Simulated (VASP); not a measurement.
Energy against volume of HgS (zinc blende). Method: PW91 GGA, VASP's PBE PAW potentials (set 64) (plane waves; VASP 6.6.1). Numerical set-up: 520 eV cut-off, 11×11×11 Γ-centred mesh, first-order Methfessel-Paxton smearing of 0.10 eV, potentials Hg S.

```json
[
 {"V (Å³/atom)": "26.247", "E (eV/atom)": "-2.30261"},
 {"V (Å³/atom)": "27.059", "E (eV/atom)": "-2.30696"},
 {"V (Å³/atom)": "27.870", "E (eV/atom)": "-2.30356"},
 {"V (Å³/atom)": "28.682", "E (eV/atom)": "-2.29368"}
]
```

**Question.** Fit these four points and predict the energy of the run at 25.435 Å³/atom.

**Answer.** A cubic in V^(−2/3), the third-order Birch-Murnaghan form, passes through the four points with V0 = 27.08 Å³/atom and B0 = 51 GPa, and gives -2.2890 eV/atom there. The run gave -2.2890 eV/atom, -0.0 meV/atom from the fit; all five points give B0 = 51 GPa.

The compound is HgS in the zinc blende structure, metacinnabar; cinnabar is the stable form. It was relaxed first, which changed the volume by +8 %.
